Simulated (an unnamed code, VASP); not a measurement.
# Cross-check of Al26N27 (V_Al) between VASP and the unnamed code, part 2 of 2

Wanted: the spread between two codes on one cell, functional and k mesh. Of the first pair: The structure shown is the start of the unnamed-code relaxation below; VASP solves that cell, so the two are compared at the walk's first step.

VASP 6.6.1 and the unnamed code.

So far. Step 3 (VASP: single point, r2SCAN, start cell, pair 1): The run ends at a pressure of -2.02 GPa, with forces up to 2.8 eV/Å.

### Step 6. VASP: single point, r2SCAN, relaxed atoms in a fixed cell, pair 2

Level of this step: r2SCAN, spin-polarised from a ferromagnetic start; plane waves and PAW (Al, N) (VASP).

The same cell, functional and mesh now go to VASP, with its own data sets.

File INCAR:

```
SYSTEM = Al26N27
PREC = Accurate
ENCUT = 580
EDIFF = 1E-06
NELM = 200
ISMEAR = 0
SIGMA = 0.01
LREAL = Auto
ALGO = Normal
METAGGA = R2SCAN
LASPH = .TRUE.
NELECT = 215
NBANDS = 144
ISPIN = 2
MAGMOM = 0 0 0.01 0 0.01 0.01 -0 0 -0 -0 0 0 -0 0 -0 0 -0 0 0 0 0 0 0.01 -0 0 0 0 0.03 0.03 -0 0.03 -0 0 0 0.52 0.06 -0 0.03 0 0 0.52 0.01 0.25 0.03 -0 -0 0.11 0 0.03 0.03 0.06 -0 0.03
LORBIT = 11
LWAVE = .FALSE.
LCHARG = .FALSE.
ISIF = 2
ISYM = 0
NUPDOWN = 3
GGA_COMPAT = .FALSE.
LMIXTAU = .TRUE.
NCORE = 2
```

File POSCAR:

```
Al26N27
1.0
    0.0000000000      6.6525027000      6.6525027000
    6.6525027000      0.0000000000      6.6525027000
    6.6525027000      6.6525027000      0.0000000000
Al N
26 27
Direct
    0.0012998108      0.9994716610      0.9995188526
    0.0013512184      0.9995714838      0.3327282446
    0.9938331878      0.0192214478      0.6603661524
    0.0007069005      0.3348356328      0.9987330344
    0.9955425986      0.3296713310      0.3465966361
    0.9953857309      0.3295144632      0.6619568344
    0.0000206964      0.6667913511      0.0022378050
    0.0003399840      0.6679719533      0.3324384263
    0.9980150508      0.6670202173      0.6649301963
    0.3341753268      0.9992264820      0.9989916588
    0.3336183079      0.9969523203      0.3347882904
    0.3350448702      0.9929776464      0.6701729882
    0.3326626187      0.3341494287      0.0022378050
    0.3338432211      0.3344687162      0.3324384263
    0.3328914850      0.3321437831      0.6649301963
    0.3354303338      0.6695590660      0.9941626199
    0.3337475159      0.6678762482      0.3325510510
    0.6645147578      0.9986434900      0.0011775624
    0.6652470297      0.9993757620      0.3342106653
    0.6640140558      0.9981427881      0.6691327972
    0.6653429287      0.3354285431      0.9995188526
    0.6654427515      0.3354799507      0.3327282446
    0.6850927155      0.3279619201      0.6603661524
    0.6650977498      0.6683040591      0.9989916588
    0.6628235880      0.6677470402      0.3347882904
    0.6588489140      0.6691736025      0.6701729882
    0.0827799032      0.0846404820      0.0833108332
    0.0874258336      0.0810699934      0.4116505732
    0.0869854992      0.0809364040      0.7541644189
    0.0833379611      0.4174666933      0.0851155670
    0.0877031772      0.4218319094      0.4119746878
    0.0831392993      0.4172680315      0.7482301914
    0.0827662527      0.7508542052      0.0844358280
    0.0826705854      0.7508102251      0.4162847035
    0.0429798128      0.7700964891      0.7600403112
    0.4158643895      0.0846126087      0.0831621786
    0.4158830215      0.0846669500      0.4165479048
    0.4156228017      0.0849800276      0.7493219563
    0.4167254729      0.4168949850      0.0844358280
    0.4166814928      0.4167993176      0.4162847035
    0.4359677569      0.3771085451      0.7600403112
    0.4157218512      0.7498505835      0.0842400981
    0.4253241662      0.7594528984      0.3874635917
    0.4244960887      0.7586248209      0.7598156543
    0.7496966210      0.0838253532      0.0834263946
    0.7499039509      0.0840326832      0.4169166585
    0.7445580631      0.0786867953      0.7554257096
    0.7505117497      0.4169086355      0.0833108332
    0.7469412611      0.4215545659      0.4116505732
    0.7468076717      0.4211142314      0.7541644189
    0.7504838764      0.7499931218      0.0831621786
    0.7505382176      0.7500117538      0.4165479048
    0.7508512954      0.7497515339      0.7493219563
```

File KPOINTS:

```
Points of the shifted mesh
1
Reciprocal
 0.2500000000  0.2500000000  0.2500000000 1
```

Potentials, in the order of the species: Al and N (PBE family, release 64).

Run with:

```bash
> mpirun -np 8 vasp_std
```

Output:

```text
[banner, memory and clock lines left out]
running    8 mpi-ranks, on    1 nodes
[...]
[... a notice as in an earlier step ...]

 LDA part: xc-table for (None), standard interpolation
 POSCAR, INCAR and KPOINTS ok, starting setup
[...]
entering main loop
       N       E                     dE             d eps       ncg     rms          rms(c)
DAV:   1     0.886413051550E+03    0.88641E+03   -0.10908E+05   576   0.151E+03
DAV:   2    -0.486784443567E+03   -0.13732E+04   -0.13121E+04   744   0.296E+02
DAV:   3    -0.598627517485E+03   -0.11184E+03   -0.11067E+03   680   0.912E+01
DAV:   4    -0.600600996453E+03   -0.19735E+01   -0.19671E+01   680   0.128E+01
DAV:   5    -0.600643286029E+03   -0.42290E-01   -0.42264E-01   720   0.182E+00BRMIX: very serious problems
 the old and the new charge density differ
 old charge density:   213.00000 new  215.00000
    0.455E+01
DAV:   6    -0.500330307992E+03    0.10031E+03   -0.24026E+02   656   0.346E+01    0.199E+01
DAV:   7    -0.479776620227E+03    0.20554E+02   -0.11349E+01   640   0.105E+01    0.117E+01
DAV:   8    -0.499591449955E+03   -0.19815E+02   -0.17213E+01   680   0.126E+01    0.687E+00
DAV:   9    -0.477829057941E+03    0.21762E+02   -0.84457E+00   608   0.930E+00    0.319E+00
[...]
DAV:  19    -0.483466031049E+03    0.51986E-05   -0.59263E-05   728   0.271E-02    0.105E-02
DAV:  20    -0.483466054729E+03   -0.23680E-04   -0.18408E-05   616   0.148E-02    0.803E-03
DAV:  21    -0.483466054508E+03    0.22074E-06   -0.34480E-06   504   0.552E-03
   1 F= -.48346605E+03 E0= -.48346605E+03  d E =-.145925E-11  mag=     3.0000
```

OUTCAR, selected parts (step 6):

```text
  FREE ENERGIE OF THE ION-ELECTRON SYSTEM (eV)
  ---------------------------------------------------
  free  energy   TOTEN  =      -483.4660545085 eV

  energy  without entropy=     -483.4660545085  energy(sigma->0) =     -483.46605451

 magnetization (x)
# of ion       s       p       d       tot
------------------------------------------
    1        0.001   0.003   0.000   0.004
    2        0.001   0.003   0.000   0.004
    3       -0.000   0.011   0.000   0.011
    4        0.000   0.001   0.000   0.001
    5        0.001   0.012   0.000   0.013
    6        0.002   0.013   0.000   0.015
    7       -0.003  -0.005   0.000  -0.008
    8        0.001   0.002   0.000   0.003
    9       -0.003  -0.004   0.000  -0.007
   10       -0.000  -0.000   0.000  -0.000
   11        0.000   0.001   0.000   0.001
   12        0.001   0.003   0.000   0.004
   13       -0.003  -0.005   0.000  -0.008
[...]
--------------------------------------------------
tot          0.131   1.598   0.000   1.729
```

The run ends at a pressure of -1.12 GPa, with forces up to 0.026 eV/Å.

### Step 7. Comparison

What differs besides the data sets and the points named for the pairs above, as far as they apply: site moments are counted in spheres of each program's own size. Total energies have different zeros and are not compared.

Compared:

```
                             quantity  unnamed  VASP  difference
total moment, fixed by the input (μB)    3.00  3.00        0.00
                   moment on N41 (μB)    0.52  0.50       +0.02
                   moment on N35 (μB)    0.52  0.50       +0.02
                   moment on N43 (μB)    0.25  0.24       +0.01
                   moment on N47 (μB)    0.11  0.10       +0.01
                   moment on N51 (μB)    0.06  0.06        0.00
                   moment on N36 (μB)    0.06  0.06        0.00
```

The largest component of a force difference here is 18 meV/Å. The cell carries a charge of -2 e against a uniform background, so its pressure also hangs on how the neutralising background is counted, and in a defect's cell a gap may be the spacing between its levels.

### Step 8. Outcome

| Quantity | Value |
| --- | --- |
| r.m.s. force difference (single point, r2SCAN, start cell, pair 1) | 1.9 % of the r.m.s. force |
| difference in moment on N41 (single point, r2SCAN, relaxed atoms in a fixed cell, pair 2) | 0.021 μB |

**Reading.** The r.m.s. force difference is 1.9 % of the r.m.s. force (single point, r2SCAN, start cell, pair 1), within the 3 % picked in this series as the mark of a large difference. How closely two codes agree says nothing of how well the functional describes the real material.

[Lines on the potential files, build, host, timing and source positions are cut from VASP's logs without a mark.]

[Logs are printed without paths, hosts, clocks, repeated set-up lines and the standing remarks that a program may print on its own settings, such as how far it seeks lower states.]

[Hosts, paths, dates, database ids (printed as entryN), source tags and the programs' standing remarks are cut or masked in the printed files.]

[VASP runs that did not converge can be left out without a line of their own.]
